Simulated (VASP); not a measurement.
# SrCoSi in VASP: single point with PBE

Aim: the single point of SrCoSi with PBE.

Everything below comes from runs of VASP 6.6.1. Logs are shortened: lines on timing, memory, paths and dates and some standing lists are left out, and cuts for length are marked.

**1. The structure**

The cell holds a sheet with vacuum, 3 atoms: a = 4.652 Å, b = 4.652 Å, c = 20.000 Å, α = 90.00°, β = 90.00°, γ = 120.00°.

The cell was built by a generator and needn't be a form met in nature.

**2. Single point, PBE, collinear spin, typed start**

INCAR

```
SYSTEM = SrCoSi
  PREC = Accurate
  ENCUT = 520
  EDIFF = 1E-7
  ISMEAR = 0
  SIGMA = 0.1
  LREAL = .FALSE.
  LASPH = .TRUE.
  NELM = 150
  ALGO = Fast
  ISIF = 2
  LWAVE = .FALSE.
  LCHARG = .TRUE.
  ISPIN = 2
  MAGMOM = 0 3 0
  LORBIT = 11
  LMAXMIX = 4
  LDIPOL = .TRUE.
  IDIPOL = 3
  DIPOL = 0.5 0.5 0.501
  GGA = PE
  LELF = .TRUE.
  LVHAR = .TRUE.
  LVACPOTAV = .TRUE.
  NBANDS = 22
```

KPOINTS

```
regular mesh
0
G
  6 6 1
  0 0 0
```

POSCAR

```
SrCoSi
1.0
    4.6518790100      0.0000000000      0.0000000000
   -2.3259395000      4.0286448200      0.0000000000
    0.0000000000      0.0000000000     20.0000000000
Sr Co Si
1 1 1
Direct
    0.0000000000      0.0000000000      0.5018540000
    0.0000000000      0.0000000000      0.3510151500
    0.0000000000      0.0000000000      0.6489848500
```

Potentials or basis: VASP PAW PBE potentials, release 64 (Sr_sv, Co, Si).

Run with:

```console
> cat potpaw_PBE.64/Sr_sv/POTCAR potpaw_PBE.64/Co/POTCAR potpaw_PBE.64/Si/POTCAR > POTCAR
> mpirun -np 1 vasp_std > vasp.out
```

OUTCAR:

```text
SYSTEM = SrCoSi
   PREC = Accurate
   ENCUT = 520
   EDIFF = 1E-7
   ISMEAR = 0
   LREAL = .FALSE.
   LASPH = .TRUE.
   NELM = 150
   ISIF = 2
   ISPIN = 2
   LORBIT = 11
   GGA = PE

 ion  position               nearest neighbor table
   1  0.000  0.000  0.502-   3 2.94   2 3.02
   2  0.000  0.000  0.351-   1 3.02
   3  0.000  0.000  0.649-   1 2.94

  LATTYP: Found a hexagonal cell.
 ALAT       =     4.6518790100
 C/A-ratio  =     4.2993379572

  Lattice vectors:

 A1 = (   4.6518790100,   0.0000000000,   0.0000000000)
 A2 = (  -2.3259395000,   4.0286448200,   0.0000000000)
 A3 = (   0.0000000000,   0.0000000000,  20.0000000000)

Analysis of symmetry for initial positions (statically):
=====================================================================
 Subroutine PRICEL returns:
 Original cell was already a primitive cell.

 Routine SETGRP: Setting up the symmetry group for a
 hexagonal supercell.

 Subroutine GETGRP returns: Found 12 space group operations
 (whereof 12 operations were pure point group operations)
 out of a pool of 24 trial point group operations.

The static configuration has the point symmetry C_6v.

Analysis of symmetry for dynamics (positions and initial velocities):
=====================================================================
 Subroutine PRICEL returns:
 Original cell was already a primitive cell.

 Routine SETGRP: Setting up the symmetry group for a
 hexagonal supercell.

 Subroutine GETGRP returns: Found 12 space group operations
 (whereof 12 operations were pure point group operations)
 out of a pool of 24 trial point group operations.

The dynamic configuration has the point symmetry C_6v.

Analysis of structural, dynamic, and magnetic symmetry:
=====================================================================
 Subroutine PRICEL returns:
 Original cell was already a primitive cell.

 Routine SETGRP: Setting up the symmetry group for a
 hexagonal supercell.

 Subroutine GETGRP returns: Found 12 space group operations
 (whereof 12 operations were pure point group operations)
 out of a pool of 24 trial point group operations.

The overall configuration has the point symmetry C_6v.

 Subroutine INISYM returns: Found 12 space group operations
 (whereof 12 operations are pure point group operations),
 and found     1 'primitive' translations

----------------------------------------------------------------------------------------

                                     Primitive cell

  volume of cell :     374.8154

  direct lattice vectors                    reciprocal lattice vectors
     4.651879010  0.000000000  0.000000000     0.214966898  0.124111214  0.000000000
    -2.325939500  4.028644820  0.000000000     0.000000000  0.248222428  0.000000000
     0.000000000  0.000000000 20.000000000     0.000000000  0.000000000  0.050000000

  length of vectors
     4.651879010  4.651878507 20.000000000     0.248222401  0.248222428  0.050000000

  position of ions in fractional coordinates (direct lattice)
     0.000000000  0.000000000  0.501854000
     0.000000000  0.000000000  0.351015150
     0.000000000  0.000000000  0.648984850

  ion indices of the primitive-cell ions
   primitive index   ion index
                 1           1
                 2           2
                 3           3

----------------------------------------------------------------------------------------

 KPOINTS: regular mesh

Automatic generation of k-mesh.
 Grid dimensions read from file:
 generate k-points for:    6    6    1

 Generating k-lattice:

  Cartesian coordinates                     Fractional coordinates (reciprocal lattice)
     0.035827816  0.020685202  0.000000000     0.166666667  0.000000000  0.000000000
     0.000000000  0.041370405  0.000000000     0.000000000  0.166666667  0.000000000
     0.000000000  0.000000000  0.050000000     0.000000000  0.000000000  1.000000000

  Length of vectors
     0.041370400  0.041370405  0.050000000

  Shift w.r.t. Gamma in fractional coordinates (k-lattice)
     0.000000000  0.000000000  0.000000000

 Subroutine IBZKPT returns following result:
 ===========================================

 Found      7 irreducible k-points:

 Following reciprocal coordinates:
            Coordinates               Weight
  0.000000  0.000000  0.000000      1.000000
  0.166667  0.000000  0.000000      6.000000
  0.333333 -0.000000  0.000000      6.000000
  0.500000  0.000000  0.000000      3.000000
  0.166667  0.166667  0.000000      6.000000
  0.333333  0.166667  0.000000     12.000000
  0.333333  0.333333  0.000000      2.000000
   k-points           NKPTS =      7   k-points in BZ     NKDIM =      7   number of bands    NBANDS=     22
   number of dos      NEDOS =    301   number of ions     NIONS =      3
   total plane-waves  NPLWV = 194400
   dimension x,y,z NGX =    36 NGY =   36 NGZ =  150
   dimension x,y,z NGXF=    72 NGYF=   72 NGZF=  300
   ions per type =               1   1   1
   NGX,Y,Z   is equivalent  to a cutoff of  12.87, 12.87, 12.47 a.u.
   NGXF,Y,Z  is equivalent  to a cutoff of  25.73, 25.73, 24.94 a.u.
 SYSTEM =  SrCoSi
   PREC   = accura    normal or accurate (medium, high low for compatibility)
   ISTART =      0    job   : 0-new  1-cont  2-samecut
   ICHARG =      2    charge: 1-file 2-atom 10-const
   ISPIN  =      2    spin polarized calculation?
   LNONCOLLINEAR =      F non collinear calculations
   LSORBIT =      F    spin-orbit coupling
   LASPH  =      T    aspherical Exc in radial PAW
   ENCUT  =  520.0 eV  38.22 Ry    6.18 a.u.   8.65  8.65 37.19*2*pi/ulx,y,z
   NELM   =    150;   NELMIN=  2; NELMDL= -5     # of ELM steps
   EDIFF  = 0.1E-06   stopping-criterion for ELM
   LREAL  =      F    real-space projection
   EDIFFG = 0.1E-05   stopping-criterion for IOM
   NSW    =      0    number of steps for IOM
   IBRION =     -1    ionic relax: 0-MD 1-quasi-New 2-CG
   NFREE  =      0    steps in history (QN), initial steepest desc. (CG)
   ISIF   =      2    stress and relaxation
   ISYM   =      2    0-nonsym 1-usesym 2-fastsym
   POTIM  = 0.5000    time-step for ionic-motion
   TEBEG  =    0.0;   TEEND  =   0.0 temperature during run
   PSTRESS=    0.0 pullay stress
   NELECT =      23.0000    total number of electrons
   NUPDOWN=      -1.0000    fix difference up-down
   EMIN   =  10.00;   EMAX   =-10.00  energy-range for DOS
   EFERMI =   0.00;   METHOD = LEGACY
   ISMEAR =     0;   SIGMA  =   0.10  broadening in eV -4-tet -1-fermi 0-gaus
   EFERMI_NEDOS =   21; number of points for ismear=-14 and -15
   IALGO  =     68    algorithm
   IMIX   =      4    mixing-type and parameters
     AMIX     =   0.40;   BMIX     =  1.00
     AMIX_MAG =   1.60;   BMIX_MAG =  1.00
  volume/ion in A,a.u.               =     124.94       843.13
  Fermi-wavevector in a.u.,A,eV,Ry     =   0.645721  1.220236  5.673027  0.416956
  Thomas-Fermi vector in A             =   1.713470
   LORBIT       =     11    0 simple, 1 ext, 2 COOP (PROOUT), +10 PAW based schemes
   GGA     = PE    functional components
   LHFCALC =     F    Hartree Fock is set to
   AEXX    =    0.0000 exact exchange contribution
   IVDW    =     0    specifies the selected vdW correction
   LEPSILON=     F    determine dielectric tensor
   LRPA    =     F    only Hartree local field effects (RPA)
 spin polarized calculation
 RMM-DIIS sequential band-by-band and
 Gauss-broadening in eV      SIGMA  =   0.10
  energy-cutoff  :      520.00
  volume of cell :      374.82
 maximum number of plane-waves:     10115
 NGX is ok and might be reduce to    36
   NGX = 17   NGY = 17   NGZ = 75

 dipolmoment           0.000000      0.000000     -0.005676 electrons x Angstroem

 number of electron      22.9999997 magnetization       2.2413184

 dipolmoment           0.000000      0.000000      0.101776 electrons x Angstroem

 Free energy of the ion-electron system (eV)
  ---------------------------------------------------
  ext. energy  EPLUGINS =         0.00000000
  ---------------------------------------------------
  free energy    TOTEN  =        -6.40439395 eV

  energy without entropy =       -6.33873700  energy(sigma->0) =       -6.37156548

 E-fermi :  -2.4362     XC(G=0):  -3.4099

 val. band max:       -2.4417571281   @ k =   0.1667   0.0000   0.0000
 cond. band min:      -2.4312281361   @ k =   0.3333   0.1667   0.0000
 fundamental gap:      0.0105289920
 Fermi energy:        -2.4361973359

 spin component 1

 k-point     1 :       0.0000    0.0000    0.0000
  band No.  band energies     occupation
      1     -38.9258      1.00000
      2     -20.9598      1.00000
      3     -20.9598      1.00000
      4     -20.8073      1.00000
      5      -9.1552      1.00000
      6      -5.1073      1.00000
[... 148 lines left out ...]
      5      -8.7141      1.00000
      6      -5.0802      1.00000
[... 14 lines left out ...]
     21       1.3805      0.00000
     22       1.3805      0.00000
 Fermi energy:        -2.4361973359

 spin component 2

 k-point     1 :       0.0000    0.0000    0.0000
  band No.  band energies     occupation
      1     -38.9474      1.00000
      2     -20.9851      1.00000
      3     -20.9851      1.00000
      4     -20.8485      1.00000
      5      -9.1131      1.00000
      6      -4.8604      1.00000
[... 149 lines left out ...]
      6      -3.1343      1.00000
[... 14 lines left out ...]
     21       1.5347      0.00000
     22       1.5347      0.00000

------------------------ aborting loop because EDIFF is reached ----------------------------------------

  FORCE on cell =-STRESS in cart. coord.  units (eV):
  Direction    XX          YY          ZZ          XY          YZ          ZX
  --------------------------------------------------------------------------------------
  -------------------------------------------------------------------------------------
  Total       -2.9220425     -2.9220417      0.2095894     -0.0000000      0.0000000     -0.0000000
  in kB      -12.4904972    -12.4904936      0.8959062     -0.0000000      0.0000000     -0.0000000
  external PRESSURE =      -8.0283615 kB  Pullay stress =       0.0000000 kB

 VOLUME and BASIS-vectors are now :
 -----------------------------------------------------------------------------
  energy-cutoff  :      520.00
  volume of cell :      374.82
      direct lattice vectors                 reciprocal lattice vectors
     4.651879010  0.000000000  0.000000000     0.214966898  0.124111214  0.000000000
    -2.325939500  4.028644820  0.000000000     0.000000000  0.248222428  0.000000000
     0.000000000  0.000000000 20.000000000     0.000000000  0.000000000  0.050000000

 POSITION                                       TOTAL-FORCE (eV/Angst)
 -----------------------------------------------------------------------------------
      0.00000      0.00000     10.03708         0.000000     -0.000000     -0.573335
      0.00000      0.00000      7.02030         0.000000      0.000000      0.247628
      0.00000      0.00000     12.97970        -0.000000     -0.000000      0.325707
 -----------------------------------------------------------------------------------
    total drift:                               -0.000000     -0.000000      0.000341

  FREE ENERGIE OF THE ION-ELECTRON SYSTEM (eV)
  ---------------------------------------------------
  free  energy   TOTEN  =        -6.4043939480 eV

  energy  without entropy=       -6.3387370038  energy(sigma->0) =       -6.37156548

 vacuum level on the upper side and lower side of the slab         2.540         1.557

 total charge

# of ion       s       p       d       tot
------------------------------------------
    1        2.055   5.719   0.172   7.945
    2        0.470   0.021   7.183   7.675
    3        0.937   0.566   0.000   1.503
--------------------------------------------------
tot          3.462   6.306   7.355  17.123

 magnetization (x)

# of ion       s       p       d       tot
------------------------------------------
    1       -0.003   0.001  -0.033  -0.034
    2        0.086  -0.003   2.109   2.192
    3        0.000   0.018   0.000   0.018
--------------------------------------------------
tot          0.083   0.017   2.076   2.176
```

Run time: 5.5 min. Hardware: 1 thread of Intel Xeon 6975P-C (Granite Rapids), shared host; peak memory 0.67 GiB.

Results:

| Property | Result |
| --- | --- |
| Free energy | -6.4044 eV |
| Largest force | 0.573 eV/Å |
| Band gap on the k mesh | none (metal or under the smearing width) |
| Net moment | 2.24 μB per cell |
| Site moments | Sr -0.03; Co +2.19; Si +0.02 μB |
| Valence electrons inside the program's atomic spheres | Sr 7.95; Co 7.67; Si 1.50 |
| Work function of the upper face | 4.98 eV |
| Work function of the lower face | 3.99 eV |

Forces in eV/Å, atoms in the order of the input:
```
Sr   0.000  0.000 -0.573
Co   0.000  0.000  0.248
Si   0.000  0.000  0.326
```
